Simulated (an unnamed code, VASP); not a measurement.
# InS (In2S2 4 layers, AB) in two plane-wave programs, part 2 of 2

Wanted: the spread between two codes on one cell, functional and k mesh. Of the first pair: The structure shown is the start of the unnamed-code relaxation below; VASP solves that cell, so the two are compared at the walk's first step.

VASP 6.6.1 and the unnamed code.

So far: The starting structure; the unnamed code: relaxation, PBE with D3(BJ).

## (3) VASP: single point, PBE with D3(BJ), start cell, pair 1

Level of this step: PBE with D3(BJ); plane waves and PAW (S, In_d) (VASP).

The same cell, functional, mesh and smearing now go to VASP, with its own data sets.

Lines of VASP's logs that name or quote its potential files are left out.

File INCAR:

```
SYSTEM = InS
PREC = Accurate
ENCUT = 400
EDIFF = 1E-06
NELM = 120
ISMEAR = -1
SIGMA = 0.05
LREAL = .FALSE.
ALGO = Normal
GGA = PE
IVDW = 12
NBANDS = 94
LORBIT = 11
LWAVE = .FALSE.
LCHARG = .FALSE.
ISIF = 2
LDIPOL = .TRUE.
IDIPOL = 3
DIPOL = 0.5 0.5 0.5
LVHAR = .TRUE.
LASPH = .TRUE.
GGA_COMPAT = .FALSE.
EFERMI = MIDGAP
NELMDL = -8
KPAR = 4
```

File POSCAR:

```
InS
1.0
    3.9000000000      0.0000000000      0.0000000000
   -1.9500000000      3.3774990000      0.0000000000
    0.0000000000      0.0000000000     89.1502240000
S In
8 8
Direct
    0.3333333333      0.6666666667      0.3370715030
    0.3333333333      0.6666666667      0.3932974526
    0.6666666666      0.3333333334      0.4269485178
    0.6666666666      0.3333333334      0.4831744674
    0.3333333333      0.6666666667      0.5168255326
    0.3333333333      0.6666666667      0.5730514822
    0.6666666666      0.3333333334      0.6067025474
    0.6666666666      0.3333333334      0.6629284970
    1.0000000000      0.0000000000      0.3492563070
    1.0000000000      0.0000000000      0.3811126487
    0.3333333333      0.6666666667      0.4391333218
    0.3333333333      0.6666666667      0.4709896635
    1.0000000000      0.0000000000      0.5290103365
    1.0000000000      0.0000000000      0.5608666782
    0.3333333333      0.6666666667      0.6188873513
    0.3333333333      0.6666666667      0.6507436930
```

File KPOINTS:

```
Automatic mesh
0
Gamma
12 12 1
0 0 0
```

The projector-augmented-wave data sets are S and In_d (PBE family, release 64).

On the command line:

```
> mpirun -np 4 vasp_std
```

Numbers of over 12 decimals in the logs are rounded to 6 here.

The program printed:

```text
[banner, memory and clock lines left out]
running    4 mpi-ranks, on    1 nodes
 distrk:  each k-point on    1 cores,    4 groups
 distr:  one band on    1 cores,    1 groups

 POSCAR found type information on POSCAR S In
 POSCAR found :  2 types and      16 ions
 LDA part: xc-table for (Slater+PW92), standard interpolation
|                                                                             |
|           W    W    AA    RRRRR   N    N  II  N    N   GGGG   !!!           |
|           W    W   A  A   R    R  NN   N  II  NN   N  G    G  !!!           |
|           W    W  A    A  R    R  N N  N  II  N N  N  G       !!!           |
|           W WW W  AAAAAA  RRRRR   N  N N  II  N  N N  G  GGG   !            |
|           WW  WW  A    A  R   R   N   NN  II  N   NN  G    G                |
|           W    W  A    A  R    R  N    N  II  N    N   GGGG   !!!           |
|                                                                             |
|     One of the lattice vectors is very long (>50 A), but AMIN is rather     |
|     large. This can spoil convergence since charge sloshing might occur     |
|     along the long lattice vector. If problems with convergence are         |
|     observed, try to decrease AMIN to a smaller value (e.g. 0.01).          |
|     Note: This warning only applies if the self-consistency cycle is        |
|     used.                                                                   |
|                                                                             |

 POSCAR, INCAR and KPOINTS ok, starting setup
 FFT: planning ... GRIDC
 FFT: planning ... GRID_SOFT
 FFT: planning ... GRID
 WAVECAR not read
 entering main loop
       N       E                     dE             d eps       ncg     rms          rms(c)
DAV:   1     0.131418980879E+04    0.13142E+04   -0.56362E+04  4348   0.115E+03
DAV:   2     0.118321305415E+03   -0.11959E+04   -0.11643E+04  4158   0.326E+02
DAV:   3    -0.570694590456E+02   -0.17539E+03   -0.17360E+03  4568   0.164E+02
DAV:   4    -0.644065018211E+02   -0.73370E+01   -0.73003E+01  4132   0.360E+01
DAV:   5    -0.647405781139E+02   -0.33408E+00   -0.33391E+00  4830   0.749E+00
DAV:   6    -0.647571790397E+02   -0.16601E-01   -0.16600E-01  5362   0.145E+00
DAV:   7    -0.647575945772E+02   -0.41554E-03   -0.41552E-03  5604   0.226E-01
DAV:   8    -0.647576072325E+02   -0.12655E-04   -0.12655E-04  5338   0.412E-02    0.194E+01
DAV:   9    -0.615371312578E+02    0.32205E+01   -0.60446E+00  4838   0.221E+01    0.134E+01
DAV:  10    -0.616363850680E+02   -0.99254E-01   -0.45677E+00  5320   0.848E+00    0.308E+00
DAV:  11    -0.615179451265E+02    0.11844E+00   -0.70165E-01  4868   0.591E+00    0.329E+00
DAV:  12    -0.615257470486E+02   -0.78019E-02   -0.81859E-02  4064   0.944E-01    0.205E+00
DAV:  13    -0.615287859095E+02   -0.30389E-02   -0.13552E-02  4710   0.948E-01    0.122E+00
DAV:  14    -0.615281957444E+02    0.59017E-03   -0.70842E-03  5138   0.471E-01    0.372E-01
DAV:  15    -0.615281080492E+02    0.87695E-04   -0.10674E-03  5132   0.139E-01    0.269E-01
DAV:  16    -0.615280458035E+02    0.62246E-04   -0.29131E-04  4854   0.891E-02    0.146E-01
DAV:  17    -0.615280816402E+02   -0.35837E-04   -0.45486E-04  4720   0.125E-01    0.585E-02
DAV:  18    -0.615281030044E+02   -0.21364E-04   -0.59954E-05  4564   0.335E-02    0.718E-02
DAV:  19    -0.615281053130E+02   -0.23086E-05   -0.18026E-06  2760   0.593E-03    0.733E-02
DAV:  20    -0.615281061789E+02   -0.86586E-06   -0.28273E-07  2298   0.516E-03
   1 F= -.65710800E+02 E0= -.65710795E+02  d E =-.102313E-04
```

Parts of OUTCAR (step 3):

```text
ion  position               nearest neighbor table
   1  0.333  0.667  0.337-   9 2.50   9 2.50   9 2.50
   2  0.333  0.667  0.393-  10 2.50  10 2.50  10 2.50
   3  0.667  0.333  0.427-  11 2.50  11 2.50  11 2.50
   4  0.667  0.333  0.483-  12 2.50  12 2.50  12 2.50
   5  0.333  0.667  0.517-  13 2.50  13 2.50  13 2.50
   6  0.333  0.667  0.573-  14 2.50  14 2.50  14 2.50
   7  0.667  0.333  0.607-  15 2.50  15 2.50  15 2.50
   8  0.667  0.333  0.663-  16 2.50  16 2.50  16 2.50
   9  0.000  0.000  0.349-   1 2.50   1 2.50   1 2.50  10 2.84
  10  0.000  0.000  0.381-   2 2.50   2 2.50   2 2.50   9 2.84
  11  0.333  0.667  0.439-   3 2.50   3 2.50   3 2.50  12 2.84
  12  0.333  0.667  0.471-   4 2.50   4 2.50   4 2.50  11 2.84
  13  0.000  0.000  0.529-   5 2.50   5 2.50   5 2.50  14 2.84
  14  0.000  0.000  0.561-   6 2.50   6 2.50   6 2.50  13 2.84
  15  0.333  0.667  0.619-   7 2.50   7 2.50   7 2.50  16 2.84
  16  0.333  0.667  0.651-   8 2.50   8 2.50   8 2.50  15 2.84

  LATTYP: Found a hexagonal cell.
 ALAT       =     3.9000000000
 C/A-ratio  =    22.8590317949

 Subroutine GETGRP returns: Found  6 space group operations
 (whereof  6 operations were pure point group operations)

The static configuration has the point symmetry C_3v.

 Found     19 irreducible k-points:

   k-points           NKPTS =     19   k-points in BZ     NKDIM =     19   number of bands    NBANDS=     94

   dimension x,y,z NGX =    28 NGY =   28 NGZ =  588
   dimension x,y,z NGXF=    56 NGYF=   56 NGZF= 1176

   ENCUT  =  400.0 eV  29.40 Ry    5.42 a.u.   6.36  6.36145.38*2*pi/ulx,y,z

   NELECT =     152.0000    total number of electrons

 k-points in reciprocal lattice and weights: Automatic mesh
   0.00000000  0.00000000  0.00000000       0.007
   0.08333333  0.00000000  0.00000000       0.042
   0.16666667  0.00000000  0.00000000       0.042
   0.25000000  0.00000000  0.00000000       0.042
   0.33333333  0.00000000  0.00000000       0.042
   0.41666667  0.00000000  0.00000000       0.042
   0.50000000  0.00000000  0.00000000       0.021
   0.08333333  0.08333333  0.00000000       0.042
   0.16666667  0.08333333  0.00000000       0.083
[...]
0.33333333  0.25000000  0.00000000       0.083
   0.33333333  0.33333333  0.00000000       0.014

 dipolmoment           0.000000      0.000000      0.002533 electrons x Angstroem

 average (electrostatic) potential at core
       1 -93.2825       2 -93.3118       3 -93.2781       4 -93.2794       5 -93.3170
       6 -93.3154       7 -93.2724       8 -93.2471       9-103.0005      10-103.0075
      11-102.9831      12-102.9834      13-103.0152      14-103.0145      15-102.9729
      16-102.9661

 E-fermi :  -1.5195

 k-point     1 :       0.0000    0.0000    0.0000
  band No.  band energies     occupation
    ...
     72      -3.4890      2.00000
     73      -3.0540      2.00000
     74      -2.7558      2.00000
     75      -2.3706      2.00000
     76      -2.0003      1.99987
     77      -1.1607      0.00153
     78      -0.8913      0.00001
     79      -0.6019      0.00000
     80      -0.4081      0.00000
     81       0.3904      0.00000
    ...

 k-point     2 :       0.0833    0.0000    0.0000
  band No.  band energies     occupation
    ...
     72      -3.5557      2.00000
     73      -2.8532      2.00000
     74      -2.6043      2.00000
     75      -2.2811      2.00000
     76      -1.9913      1.99984
     77      -0.7633      0.00000
     78      -0.5781      0.00000
     79      -0.3468      0.00000
     80      -0.1792      0.00000
     81       0.7147      0.00000
    ...

 k-point     3 :       0.1667    0.0000    0.0000
  band No.  band energies     occupation
    ...
     72      -3.7340      2.00000
     73      -2.6857      2.00000
     74      -2.4956      2.00000
     75      -2.2683      2.00000
     76      -2.0951      1.99998
     77      -0.0958      0.00000
     78      -0.0072      0.00000
     79       0.1208      0.00000
     80       0.2220      0.00000
     81       1.1177      0.00000
    ...

 Edisp (eV)   -4.18269

  Total       4.33758     4.33758     2.51647     0.00000     0.00000     0.00000
  in kB       5.91801     5.91801     3.43336     0.00000     0.00000     0.00000
  external pressure =        5.09 kB  Pullay stress =        0.00 kB

  energy-cutoff  :      400.00
  volume of cell :     1174.31
      direct lattice vectors                 reciprocal lattice vectors
     3.900000000  0.000000000  0.000000000     0.256410256  0.148038534  0.000000000
    -1.950000000  3.377499000  0.000000000     0.000000000  0.296077068  0.000000000
     0.000000000  0.000000000 89.150224000     0.000000000  0.000000000  0.011217022

 POSITION                                       TOTAL-FORCE (eV/Angst)
 -----------------------------------------------------------------------------------
     -0.00000      2.25167     30.05000         0.000000     -0.000000     -0.627298
     -0.00000      2.25167     35.06256         0.000000     -0.000000      0.608556
      1.95000      1.12583     38.06256         0.000000     -0.000000     -0.598687
      1.95000      1.12583     43.07511        -0.000000      0.000000      0.599933
     -0.00000      2.25167     46.07511        -0.000000     -0.000000     -0.602320
     -0.00000      2.25167     51.08767        -0.000000     -0.000000      0.600797
      1.95000      1.12583     54.08767         0.000000     -0.000000     -0.607189
      1.95000      1.12583     59.10022         0.000000     -0.000000      0.626824
      0.00000      0.00000     31.13628        -0.000000      0.000000      0.797124
      0.00000      0.00000     33.97628         0.000000      0.000000     -0.737036
     -0.00000      2.25167     39.14883         0.000000      0.000000      0.734849
     -0.00000      2.25167     41.98883        -0.000000      0.000000     -0.734481
      0.00000      0.00000     47.16139        -0.000000     -0.000000      0.738205
      0.00000      0.00000     50.00139         0.000000     -0.000000     -0.737796
     -0.00000      2.25167     55.17395        -0.000000      0.000000      0.736161
     -0.00000      2.25167     58.01395        -0.000000     -0.000000     -0.797642
 -----------------------------------------------------------------------------------
    total drift:                                0.000002     -0.000003      0.000471

  FREE ENERGIE OF THE ION-ELECTRON SYSTEM (eV)
  ---------------------------------------------------
  free  energy   TOTEN  =       -65.7107996473 eV

  energy  without entropy=      -65.7107894160  energy(sigma->0) =      -65.71079453

 vacuum level on the upper side and lower side of the slab         3.694         3.659

 total charge
# of ion       s       p       d       tot
------------------------------------------
    1        1.346   2.376   0.000   3.722
    2        1.348   2.374   0.000   3.722
    3        1.348   2.375   0.000   3.723
    4        1.348   2.375   0.000   3.723
    5        1.348   2.374   0.000   3.722
    6        1.348   2.374   0.000   3.722
    7        1.348   2.375   0.000   3.723
    8        1.346   2.376   0.000   3.722
    9        0.839   0.690   9.903  11.432
   10        0.840   0.691   9.902  11.433
   11        0.840   0.690   9.902  11.432
   12        0.840   0.690   9.902  11.432
   13        0.840   0.691   9.902  11.433
   14        0.840   0.691   9.902  11.433
   15        0.840   0.690   9.902  11.432
   16        0.839   0.690   9.903  11.432
--------------------------------------------------
tot         17.499  24.522  79.218 121.239

[... 3 further parts left out ...]
```

## (4) Differences

Known differences besides the potentials themselves: the unnamed code cuts the interaction across the vacuum, VASP repeats the sheet with a dipole correction (LDIPOL); the cutoff is 420 eV in the unnamed code and 400 eV in VASP. Total energies have different zeros and are not compared.

Forces on 7 of the 16 atoms, those with the largest forces and the largest differences (eV/Å; atoms numbered as in POSCAR):

| atom | unnamed code x, y, z | VASP x, y, z |
| --- | --- | --- |
| In9 | 0.000, 0.000, 0.788 | 0.000, 0.000, 0.797 |
| In10 | 0.000, 0.000, -0.728 | 0.000, 0.000, -0.737 |
| In11 | 0.000, 0.000, 0.727 | 0.000, 0.000, 0.735 |
| In13 | 0.000, 0.000, 0.730 | 0.000, 0.000, 0.738 |
| In14 | 0.000, 0.000, -0.729 | 0.000, 0.000, -0.738 |
| In15 | 0.000, 0.000, 0.726 | 0.000, 0.000, 0.736 |
| In16 | 0.000, 0.000, -0.787 | 0.000, 0.000, -0.798 |

The forces differ by 4.8 meV/Å r.m.s., which is 1.2 % of the r.m.s. force of 0.395 eV/Å (both taken over all components). VASP's last cycles still show a density residual of 7e-03, so its state may not be settled. Where the cell holds vacuum, a pressure given here is an average over it and none of the material.

## (5) the unnamed code: relaxation, PBE with D3(BJ)

This run makes the geometry at which the two programs are then compared.

The structure compared here is the end of the unnamed-code relaxation.

This is the run of step 2 again, met here at its other cell.

## (6) VASP: single point, PBE with D3(BJ), relaxed cell, pair 2

The same cell, functional, mesh and smearing now go to VASP, with its own data sets.

INCAR is that of step 3.

File POSCAR:

```
InS
1.0
    3.8803594917      0.0000000000      0.0000000000
   -1.9401797458      3.3604898956      0.0000000000
    0.0000000000      0.0000000000     89.1502243944
S In
8 8
Direct
    0.3333333333      0.6666666667      0.3356530177
    0.3333333333      0.6666666667      0.3936584611
    0.6666666666      0.3333333334      0.4259642916
    0.6666666666      0.3333333334      0.4838642861
    0.3333333333      0.6666666667      0.5161486012
    0.3333333333      0.6666666667      0.5740350298
    0.6666666666      0.3333333334      0.6063299882
    0.6666666666      0.3333333334      0.6643424540
    1.0000000000      0.0000000000      0.3490046373
    1.0000000000      0.0000000000      0.3803891561
    0.3333333333      0.6666666667      0.4392301619
    0.3333333333      0.6666666667      0.4705983635
    1.0000000000      0.0000000000      0.5294084508
    1.0000000000      0.0000000000      0.5607757117
    0.3333333333      0.6666666667      0.6196060572
    0.3333333333      0.6666666667      0.6509913318
```

KPOINTS is that of step 3.

On the command line:

```
> mpirun -np 4 vasp_std
```

The program printed:

```text
[banner, memory and clock lines left out]
running    4 mpi-ranks, on    1 nodes
[...]
LDA part: xc-table for (Slater+PW92), standard interpolation
 [... a notice as in an earlier step ...]

 POSCAR, INCAR and KPOINTS ok, starting setup
[...]
entering main loop
       N       E                     dE             d eps       ncg     rms          rms(c)
DAV:   1     0.131219106743E+04    0.13122E+04   -0.56393E+04  4332   0.115E+03
DAV:   2     0.116095470839E+03   -0.11961E+04   -0.11675E+04  4210   0.327E+02
DAV:   3    -0.575932606179E+02   -0.17369E+03   -0.17191E+03  4568   0.163E+02
DAV:   4    -0.646115987907E+02   -0.70183E+01   -0.69844E+01  4148   0.358E+01
[...]
DAV:  27    -0.617310146015E+02   -0.59110E-05   -0.14798E-07  2436   0.172E-03    0.475E-04
DAV:  28    -0.617310168380E+02   -0.22365E-05   -0.60720E-08  2480   0.884E-04    0.364E-04
DAV:  29    -0.617310173068E+02   -0.46883E-06   -0.12414E-08  2240   0.703E-04
   1 F= -.65944048E+02 E0= -.65944047E+02  d E =-.154569E-05
```

Parts of OUTCAR (step 6):

```text
 Edisp (eV)   -4.21303

  Total      -0.29397    -0.29397    -0.13899    -0.00000     0.00000    -0.00000
  in kB      -0.40515    -0.40515    -0.19155    -0.00000     0.00000    -0.00000
  external pressure =       -0.33 kB  Pullay stress =        0.00 kB

 POSITION                                       TOTAL-FORCE (eV/Angst)
 -----------------------------------------------------------------------------------
     -0.00000      2.24033     29.92354         0.000000     -0.000000     -0.003306
     -0.00000      2.24033     35.09474         0.000000     -0.000000      0.003367
      1.94018      1.12016     37.97481        -0.000000     -0.000000     -0.003481
      1.94018      1.12016     43.13661        -0.000000      0.000000      0.004205
     -0.00000      2.24033     46.01476         0.000000      0.000000     -0.004297
     -0.00000      2.24033     51.17535        -0.000000     -0.000000      0.003344
      1.94018      1.12016     54.05445        -0.000000     -0.000000     -0.003430
      1.94018      1.12016     59.22628         0.000000     -0.000000      0.003232
      0.00000      0.00000     31.11384         0.000000     -0.000000      0.004275
      0.00000      0.00000     33.91178        -0.000000     -0.000000     -0.006059
     -0.00000      2.24033     39.15747         0.000000      0.000000      0.005782
     -0.00000      2.24033     41.95395         0.000000     -0.000000     -0.005858
      0.00000      0.00000     47.19688         0.000000     -0.000000      0.005647
      0.00000      0.00000     49.99328        -0.000000     -0.000000     -0.005781
     -0.00000      2.24033     55.23802        -0.000000     -0.000000      0.006614
     -0.00000      2.24033     58.03602         0.000000     -0.000000     -0.004254
 -----------------------------------------------------------------------------------
    total drift:                                0.000001      0.000000      0.000544

  FREE ENERGIE OF THE ION-ELECTRON SYSTEM (eV)
  ---------------------------------------------------
  free  energy   TOTEN  =       -65.9440476976 eV

  energy  without entropy=      -65.9440461519  energy(sigma->0) =      -65.94404692

[... 1 part as in an earlier step ...]

[... 2 further parts left out ...]
[key lines of the parts left out:]
E-fermi :  -1.5626
```

## (7) Side by side

Both answers:

| quantity | unnamed code | VASP | difference |
| --- | --- | --- | --- |
| gap on the k mesh (eV) | 1.025 | 1.039 | -0.013 |

The largest component of a force difference here is 6 meV/Å. A gap on the mesh is an upper bound, since the band edges may lie between its points. Where the cell holds vacuum, a pressure given here is an average over it and none of the material.

## (8) Summary of results

| Quantity | Value |
| --- | --- |
| r.m.s. force difference (single point, PBE with D3(BJ), start cell, pair 1) | 1.2 % of the r.m.s. force |
| difference in gap on the k mesh (single point, PBE with D3(BJ), relaxed cell, pair 2) | -0.013 eV |

In words: The r.m.s. force difference is 1.2 % of the r.m.s. force (single point, PBE with D3(BJ), start cell, pair 1), within the 3 % picked in this series as the mark of a large difference. How closely two codes agree says nothing of how well the functional describes the real material.

[Lines on the potential files, build, host, timing and source positions are cut from VASP's logs without a mark.]

[Logs are printed without paths, hosts, clocks, repeated set-up lines and the standing remarks that a program may print on its own settings, such as how far it seeks lower states.]

[Hosts, paths, dates, database ids (printed as entryN), source tags and the programs' standing remarks are cut or masked in the printed files.]

[VASP runs that did not converge can be left out without a line of their own.]
